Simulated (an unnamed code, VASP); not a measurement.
## Cross-check of As (black arsenene, 1 layer) between VASP and the unnamed code

Wanted: the spread between two codes on one cell, functional and k mesh. Of the first pair: The structure shown is the start of the unnamed-code relaxation below; VASP solves that cell, so the two are compared at the walk's first step.

Program: the unnamed code. Level of theory: plane waves, with VASP 6.6.1 beside it; PBE. Results are calculated unless marked as measured.

## 1. Starting point

The cell holds 4 atoms: 4 As. Its edges and angles: a = 4.750 Å, b = 3.680 Å, c = 17.480 Å, α = 90.0°, β = 90.0°, γ = 90.0°. Vacuum lies along c.

As a file:

```cif
data_structure
_symmetry_space_group_name_H-M 'P 1'
_symmetry_Int_Tables_number 1
_cell_length_a 4.7500
_cell_length_b 3.6800
_cell_length_c 17.4800
_cell_angle_alpha 90.000
_cell_angle_beta 90.000
_cell_angle_gamma 90.000
_cell_volume 305.55
loop_
_atom_site_label
_atom_site_type_symbol
_atom_site_fract_x
_atom_site_fract_y
_atom_site_fract_z
_atom_site_occupancy
As1 As 0.09000 0.00000 0.42906 1
As2 As 0.41000 0.50000 0.43478 1
As3 As 0.91000 0.00000 0.57094 1
As4 As 0.59000 0.50000 0.56522 1
```

## 2. The unnamed code: relaxation, PBE

The unnamed code runs on its default PAW (the set named soft_2) files.

The two programs are compared at the cell with which this relaxation starts, whose forces are those of its first step.

Contents of input.yaml:

```yaml
crystal:
  lattice:
    - [4.75, 0.0, 0.0]
    - [0.0, 3.68, 0.0]
    - [0.0, 0.0, 17.48]
  atoms:
    - { symbol: As, position: [0.09, 0.0, 0.4290617849] }
    - { symbol: As, position: [0.41, 0.5, 0.4347826087] }
    - { symbol: As, position: [0.91, 0.0, 0.5709382151] }
    - { symbol: As, position: [0.59, 0.5, 0.5652173913] }
kpoints:
  mp_grid: { grid: [8, 8, 1] }
hamiltonian:
  xc: pbe
scf:
  occupations: { method: fermi_dirac, width: 0.05 }
  convergence: { dr2_threshold: 1.0e-08 }
efield:
  axis: 3
  dipole_correction: true
  ramp_position: 0.97
  ramp_width: 0.04
relax:
  f_tol: 0.01
  cell: { fix: [c, alpha, beta] }
output:
  write_potential: true
  write_density: true
  volumetric_format: npy
```

The run is started by

```sh
> dft run input.yaml --threads 4 --pin off --max-ram 8192MiB --backend cpu --events-out ev --progress --plain --runs-dir out
```

Numbers of over 12 decimals in the logs are rounded to 6 here.

Log:

```text
Warning: relax.cell: scf.convergence.dr2_threshold = 1e-8 eV is looser than the 4e-10 eV advised for a relaxation that steers and ends on the stress (1e-10 eV for each atom of the cell: 4). What an SCF threshold leaves in a stress goes as its square root, and in the free energy as the threshold itself, and one threshold admits the most on a small cell: [figures from the program's tests cut] Set scf.convergence.dr2_threshold to 4e-10 eV or tighter. The threshold is an SCF's pass mark: one that does not reach it within its budget of iterations ends unconverged, or closes short of it on a stop that the run arms, and scf.convergence.dr2_threshold's page says what that costs each kind of run
Engine: dft, aarch64-unknown-linux-gnu
Pseudopotentials: kind: paw
Pseudopotential: As, paw, valence charge 15, recommended cutoff 420 eV (normal), As.paw
Functional definition: PBE
  parameter kappa = 0.804
  parameter beta = 0.066725
  exchange = pbe_x(kappa = kappa, mu = beta*pi^2/3)
  correlation = pbe_c(beta = beta)
Crystal: 4 atoms, lattice volume = 305.550 Å³
Basis set: ecut = 420 eV, 5909 PW (Γ), exchange–correlation on 64×50×240 points (8 copies of the dense FFT grid, shifted against one another)
Bands: 36, of which v1, the nominal top of the filled ones, is band 30 counted from 1 (29 counted from 0)
Symmetry: 2 space group operations
k-points: 25 of 64 (time reversal used)
Non-local potential: As, projectors of the file, l = 0: 2, l = 1: 2, l = 2: 3, l = 3: 1
PAW form: soft (Blöchl's): semilocal exchange-correlation on the pseudo side does not see the compensation charge
PAW one-centre angular grid: As, 590 points (default); XC on 64 Gauss nodes
Initial density: superposition of atomic densities (neutral atoms: chi_scale 0, normalization atom), corrected by the library's trained network
Initial wavefunctions: pseudopotential atomic-orbital guess
Functional: x = pbe(κ = 0.804, μ = 0.219515), c = pbe(β = 0.066725)
SCF iter   1: F=—  HF=-19424.040332 eV  |F-HF|=—  |Δ(HF+E_count)|=         —  Δρ=1.34e-3  dr2=1.26e-2  ethr=1.77e-3  p=0.001 e·Å  D=3.06e-4 V/Å  ΔV_dip=-0.01 eV  dr2_dipole=8.99e-7  V_vac-E_F(+/−)=4.21/4.22 eV  ⟨swp⟩=7.1  Hψ=3811  notcnv=0
efield: sawtooth ramp at fractional position 0.9700 (set: `efield.ramp_position`, or a place that a band, a saddle search or an elastic batch's reference lends), width 0.0400; the density the first Hamiltonian is built on has a dipole p = 0.001 e·Å; the dipole correction subtracts the counter field D = 3.06e-4 V/Å, which shifts the + side's vacuum level by -0.01 eV against the − side's; the planar-averaged density in the ramp window peaks in size at 3.6e-5 e/Å³
preconditioner: auto → Resta (q_TF=auto, 2.080 Å⁻¹)  ε∞=2.1  [insulator: Δε(μ)=0.340 eV  Ē_g=9.092 eV  σ=0.050 eV  W_gap=0.94  n_scr=42 (ndim 8)  ℏωp=9.5 eV  f_vac=0.654  D(μ)=0.05/eV (n_scr^D=0)  ε∞_Penn≈2.1  vacuum switching on, ρ_ref=6.0e-3 e/Å³]
SCF iter   2: F=—  HF=-19424.038959 eV  |F-HF|=—  |Δ(HF+E_count)|=   1.37e-3  Δρ=5.62e-4  dr2=8.08e-4  ethr=2.10e-5  p=-0.000 e·Å  D=-2.67e-5 V/Å  ΔV_dip=0.00 eV  dr2_dipole=1.23e-6  V_vac-E_F(+/−)=4.25/4.25 eV  ⟨swp⟩=2.0  Hψ=1378  notcnv=0  defer=23
SCF iter   3: F=—  HF=-19424.039770 eV  |F-HF|=—  |Δ(HF+E_count)|=   8.11e-4  Δρ=2.31e-4  dr2=1.55e-4  ethr=1.35e-6  p=0.001 e·Å  D=3.11e-4 V/Å  ΔV_dip=-0.01 eV  dr2_dipole=6.60e-6  V_vac-E_F(+/−)=4.25/4.26 eV  ⟨swp⟩=2.2  Hψ=1156  notcnv=0  defer=23
SCF iter   4: F=—  HF=-19424.040022 eV  |F-HF|=—  |Δ(HF+E_count)|=   2.52e-4  Δρ=1.01e-4  dr2=3.05e-4  ethr=2.59e-7  p=-0.002 e·Å  D=-1.09e-3 V/Å  ΔV_dip=0.02 eV  dr2_dipole=9.79e-5  V_vac-E_F(+/−)=4.27/4.25 eV  ⟨swp⟩=2.0  Hψ=1168  notcnv=0  defer=23  recentre
SCF iter   5: F=—  HF=-19424.039983 eV  |F-HF|=—  |Δ(HF+E_count)|=   3.91e-5  Δρ=3.37e-5  dr2=4.63e-6  ethr=2.59e-7  p=0.000 e·Å  D=7.49e-5 V/Å  ΔV_dip=-0.00 eV  dr2_dipole=5.04e-7  V_vac-E_F(+/−)=4.26/4.26 eV  ⟨swp⟩=2.1  Hψ=1039  notcnv=0  defer=23
SCF iter   6: F=—  HF=-19424.039965 eV  |F-HF|=—  |Δ(HF+E_count)|=   1.76e-5  Δρ=9.03e-6  dr2=2.28e-7  ethr=7.72e-9  p=-0.000 e·Å  D=-3.20e-6 V/Å  ΔV_dip=0.00 eV  dr2_dipole=2.76e-11  V_vac-E_F(+/−)=4.26/4.26 eV  ⟨swp⟩=2.0  Hψ=1104  notcnv=0  defer=23
SCF iter   7: F=—  HF=-19424.039966 eV  |F-HF|=—  |Δ(HF+E_count)|=   7.32e-7  Δρ=1.78e-6  dr2=1.66e-8  ethr=3.80e-10  p=0.000 e·Å  D=2.81e-7 V/Å  ΔV_dip=-0.00 eV  dr2_dipole=3.14e-11  V_vac-E_F(+/−)=4.26/4.26 eV  ⟨swp⟩=2.0  Hψ=1130  notcnv=0  defer=23
[...]
Initial wavefunctions: pseudopotential atomic-orbital guess (no wavefunctions were taken with the density)
iter 1 solved again at ethr=1.06e-7 eV; its pass at ethr=3.10e-3 eV (dr2=6.37e-5 eV) is discarded
SCF iter   1: F=—  HF=-19424.388448 eV  |F-HF|=—  |Δ(HF+E_count)|=         —  Δρ=3.66e-6  dr2=6.04e-9  ethr=1.06e-7  p=-0.000 e·Å  D=-1.70e-6 V/Å  ΔV_dip=0.00 eV  dr2_dipole=1.91e-10  V_vac-E_F(+/−)=4.21/4.21 eV  ⟨swp⟩=3.7  Hψ=5996  notcnv=0
efield: sawtooth ramp at fractional position 0.9700 (set: `efield.ramp_position`, or a place that a band, a saddle search or an elastic batch's reference lends), width 0.0400; the density the first Hamiltonian is built on has a dipole p = -0.000 e·Å; the dipole correction subtracts the counter field D = -1.70e-6 V/Å, which shifts the + side's vacuum level by +0.00 eV against the − side's; the planar-averaged density in the ramp window peaks in size at 4.6e-7 e/Å³
eigensolver tolerance schedule: the retry pair's looser diagonalisation over-reported the residual by 10545.50 of it (diagonalisation noise at 0.57 of the residual, at the tolerance the schedule requests for it); recorded, not acted on — ethr = c·dr2/N_el stays at c = 1.0e-1
preconditioner: auto → Resta (q_TF=auto, 2.079 Å⁻¹)  ε∞=2.2  [insulator: Δε(μ)=0.822 eV  Ē_g=8.803 eV  σ=0.050 eV  W_gap=1.00  n_scr=42 (ndim 8)  ℏωp=9.5 eV  f_vac=0.652  D(μ)=0.00/eV (n_scr^D=0)  ε∞_Penn≈2.2  vacuum switching on, ρ_ref=5.6e-3 e/Å³]
SCF iter   2: F=—  HF=-19424.388437 eV  |F-HF|=—  |Δ(HF+E_count)|=   1.09e-5  Δρ=1.93e-6  dr2=3.03e-9  ethr=1.01e-11  p=0.000 e·Å  D=1.87e-6 V/Å  ΔV_dip=-0.00 eV  dr2_dipole=3.74e-10  V_vac-E_F(+/−)=4.21/4.21 eV  ⟨swp⟩=8.4  Hψ=6683  notcnv=0
SCF iter   3: F=-19424.388444 eV  HF=-19424.388442 eV  |F-HF|=2.20e-6  |Δ(HF+E_count)|=   4.41e-6  Δρ=9.53e-7  dr2=3.21e-9  ethr=5.04e-12  p=-0.000 e·Å  D=-3.46e-6 V/Å  ΔV_dip=0.00 eV  dr2_dipole=8.93e-10  V_vac-E_F(+/−)=4.21/4.21 eV  ⟨swp⟩=6.8  Hψ=4852  notcnv=0
SCF 6 converged in 3 iterations: F = -19424.388444 eV  dr2 = 3.21e-9
relax step   6: F+E_penalty+E_count = -19424.38844371 eV  Δ(F+E_penalty+E_count) = -4.439e-5 eV  max|allowed force component| = 1.403e-3 eV/Å  Δτ_max = 0.0000 Å  P = +0.001 GPa  Ω = 306.546 Å³  fix = [c, alpha, beta]  reactions: c -0.001 GPa; beta -0.001 GPa/rad  stress off target by 5.88e-3 GPa on what of the cell is left free  SCF on the basis re-selected at this cell (its energy is not comparable with the rows above)  (3 SCF iters)
basis re-selected at this cell: Δ(F+E_penalty+E_count) = -4.439e-5 eV, ΔP = -0.000 GPa vs the last step (what re-selecting the basis moved, of the pressure what is left beyond the Pulay correction that the steps carried, after the strain that the cell walked since its last selection, with what the two solves' SCF thresholds leave and, on support functions, any second-order correction that the steps lacked; it is no m [...]
WARN: The input density's exchange-correlation potential varies sharply where the density is thin. Do not read a vacuum level from v_tot or v_xc, or from such a field of the output density. On a cell that repeats whose density bears no net charge and no dipole along the vacuum's axis use v_es (v_loc + v_h of the components); under efield.dipole_correction with no amplitude use v_es + v_field, which holds any external [...]
SCF converged after 3 iterations
Free energy (F): -19424.388444 eV
Harris-Foulkes:  -19424.388442 eV  (|F-HF|=2.20e-6)
Internal energy: -19424.388430 eV  (E = F + TS)
E sigma→0 (E₀):  -19424.388437 eV
Entropy (-TS):   -0.000014 eV (-0.003 meV/atom)
Fermi energy:    -0.053984 eV
Dipole field:    D = 0.000029 V/Å  (p = 0.000049 e·Å, saw-weighted, corrected)
Work function:   Φ+ = 4.2057 eV   Φ− = 4.2062 eV
Levels:          The Fermi level and band energies are counted from a zero that moves with the ramp; work functions are not
--- Per-component energies (eV) ---
  E_band       = -1566.439727
  E_kinetic    = 408.002343
  E_local      = -37324.099109  (includes V_loc(G=0)·N_el)
  E_nonlocal   = -2682.731789
  E_hartree    = 18707.682152
  E_xc         = -315.228416
  E_vxc        = -314.402790  (∫ρ·V_xc dr)
  E_paw        = -7338.665871  (= ΣΔE_a)
  E_vpaw       = 931.426662  (= ΣTr[D̂ρ^β])
  E_aug_tail   = 0.000028  (compensation charges beyond the density's cutoff)
  E_efield     = 0.000000  (sawtooth field / dipole correction)
  E_vefield    = -0.000304  (∫n·V_field dr)
  E_ewald      = 9120.652232
  E_smearing   = -0.000014  (= −TS)
  E_closure    = -0.000000  (closes the sum)
  Σ components = -19424.388444   (vs F -19424.388444, Δ=0.00e0)
--- Forces (eV/Å), atoms counted from 1 ---
  atom   1  As     0.00037434    -0.00000000     0.00119183
  atom   2  As    -0.00140251     0.00000000    -0.00001413
  atom   3  As    -0.00036949     0.00000000    -0.00119511
  atom   4  As     0.00139764    -0.00000000     0.00001054
  max |Σ_I F_I| component: 6.86e-6 eV/Å
--- Stress (GPa, compression-positive) ---
        0.005880      -0.000000       0.001289
       -0.000000      -0.002868       0.000000
        0.001288       0.000000      -0.001402
  P = ⅓ Tr σ = 0.0005 GPa (0.005 kbar)
--- Band table (eV; the first three rows and the last of 25) ---
  k-point 0: bands = [... 26 lower, -3.1407, -2.0081, -1.6005, -0.5756, 0.3446, 1.6220, 2.0342, 2.7038, ... 2 higher]
  k-point 1: bands = [... 26 lower, -3.6713, -2.1607, -1.9291, -0.6838, 0.4854, 1.9032, 2.6443, 2.6625, ... 2 higher]
  k-point 2: bands = [... 26 lower, -3.6392, -2.7240, -1.8481, -1.0548, 0.7698, 0.8746, 2.3588, 2.6160, ... 2 higher]
  k-point 24: bands = [... 26 lower, -4.3397, -4.3397, -1.8119, -1.8112, 2.0934, 2.0947, 3.7307, 3.7307, ... 2 higher]
--- Relaxed structure (5 steps of the walk, 5 accepted, 1 SCFs on fresh bases) ---
  F+E_penalty+E_count = -19424.38844371 eV   max|allowed force component| = 1.403e-3 eV/Å   (the final SCF, on the basis selected at the relaxed cell)
  cell:  # Å, volume = 306.5457 Å³
    - [4.761955, 0.0, 0]
    - [0.0, 3.682718, 0.0]
    - [0, 0.0, 17.48]
  atoms:
    - { symbol: As, position: [0.071766, 0.0, 0.431512] }
    - { symbol: As, position: [0.428298, 0.500000, 0.431516] }
    - { symbol: As, position: [0.928234, 0.0, 0.568488] }
    - { symbol: As, position: [0.571702, 0.500000, 0.568484] }
```

It took 53 s on 4 threads of Arm Neoverse N1, shared host; peak memory 0.66 GiB.

## 3. VASP: single point, PBE, start cell, pair 1

The same cell, functional, mesh and smearing now go to VASP, with its own data sets.

Lines of VASP's logs that name or quote its potential files are left out.

Contents of INCAR:

```
SYSTEM = As
PREC = Accurate
ENCUT = 400
EDIFF = 1E-06
NELM = 120
ISMEAR = -1
SIGMA = 0.05
LREAL = .FALSE.
ALGO = Normal
GGA = PE
NBANDS = 16
LORBIT = 11
LWAVE = .FALSE.
LCHARG = .FALSE.
ISIF = 2
LDIPOL = .TRUE.
IDIPOL = 3
DIPOL = 0.5 0.5 0.5
LVHAR = .TRUE.
LASPH = .TRUE.
GGA_COMPAT = .FALSE.
EFERMI = MIDGAP
NELMDL = -8
```

Contents of POSCAR:

```
As
1.0
    4.7500000000      0.0000000000      0.0000000000
    0.0000000000      3.6800000000      0.0000000000
    0.0000000000      0.0000000000     17.4800000000
As
4
Direct
    0.0900000000      0.0000000000      0.4290617849
    0.4100000000      0.5000000000      0.4347826087
    0.9100000000      0.0000000000      0.5709382151
    0.5900000000      0.5000000000      0.5652173913
```

Contents of KPOINTS:

```
Automatic mesh
0
Gamma
8 8 1
0 0 0
```

Potentials, in the order of the species: As (PBE family, release 64).

The run is started by

```sh
> mpirun -np 1 vasp_std
```

Log:

```text
[banner, memory and clock lines left out]
running    1 mpi-ranks, on    1 nodes
 distrk:  each k-point on    1 cores,    1 groups
 distr:  one band on    1 cores,    1 groups

 POSCAR found type information on POSCAR As
 POSCAR found :  1 types and       4 ions
 LDA part: xc-table for (Slater+PW92), standard interpolation
 POSCAR, INCAR and KPOINTS ok, starting setup
 FFT: planning ... GRIDC
 FFT: planning ... GRID_SOFT
 FFT: planning ... GRID
 WAVECAR not read
 entering main loop
       N       E                     dE             d eps       ncg     rms          rms(c)
DAV:   1     0.117778806974E+03    0.11778E+03   -0.55722E+03   800   0.718E+02
DAV:   2    -0.513149342986E+01   -0.12291E+03   -0.11898E+03  1192   0.144E+02
DAV:   3    -0.180254997421E+02   -0.12894E+02   -0.12847E+02  1144   0.552E+01
DAV:   4    -0.182908196602E+02   -0.26532E+00   -0.26504E+00  1032   0.958E+00
DAV:   5    -0.182958818063E+02   -0.50621E-02   -0.50588E-02  1096   0.121E+00
DAV:   6    -0.182960554966E+02   -0.17369E-03   -0.17369E-03  1136   0.222E-01
DAV:   7    -0.182960601292E+02   -0.46326E-05   -0.46326E-05  1104   0.287E-02
DAV:   8    -0.182960603262E+02   -0.19699E-06   -0.19700E-06   968   0.573E-03    0.515E+00
DAV:   9    -0.181983533079E+02    0.97707E-01   -0.60350E-02  1032   0.127E+00    0.311E+00
DAV:  10    -0.181489985230E+02    0.49355E-01   -0.12392E-01  1096   0.178E+00    0.210E-01
DAV:  11    -0.181481612978E+02    0.83723E-03   -0.58801E-03  1024   0.452E-01    0.124E-01
DAV:  12    -0.181476786366E+02    0.48266E-03   -0.14487E-03  1080   0.192E-01    0.369E-02
DAV:  13    -0.181475040667E+02    0.17457E-03   -0.14657E-04  1096   0.596E-02    0.242E-02
DAV:  14    -0.181474036114E+02    0.10046E-03   -0.29151E-04  1000   0.652E-02    0.119E-02
DAV:  15    -0.181475176702E+02   -0.11406E-03   -0.44519E-05   904   0.267E-02    0.785E-03
DAV:  16    -0.181476382480E+02   -0.12058E-03   -0.39099E-05  1000   0.249E-02    0.366E-03
DAV:  17    -0.181476834359E+02   -0.45188E-04   -0.10274E-05   992   0.109E-02    0.260E-03
DAV:  18    -0.181477616466E+02   -0.78211E-04   -0.47573E-06   880   0.766E-03    0.131E-03
DAV:  19    -0.181478029349E+02   -0.41288E-04   -0.25436E-06   864   0.474E-03    0.674E-04
DAV:  20    -0.181478242474E+02   -0.21312E-04   -0.15830E-06   856   0.345E-03    0.337E-04
DAV:  21    -0.181478297493E+02   -0.55019E-05   -0.31740E-07   840   0.160E-03    0.161E-04
DAV:  22    -0.181478327119E+02   -0.29625E-05   -0.22960E-07   792   0.108E-03    0.716E-05
DAV:  23    -0.181478330169E+02   -0.30502E-06   -0.16042E-08   792   0.341E-04
   1 F= -.18147833E+02 E0= -.18147483E+02  d E =-.700899E-03
```

(Continued in part 2 of 2.)

[Lines on the potential files, build, host, timing and source positions are cut from VASP's logs without a mark.]

[Logs are printed without paths, hosts, clocks, repeated set-up lines and the standing remarks that a program may print on its own settings, such as how far it seeks lower states.]

[Hosts, paths, dates, database ids (printed as entryN), source tags and the programs' standing remarks are cut or masked in the printed files.]

[VASP runs that did not converge can be left out without a line of their own.]
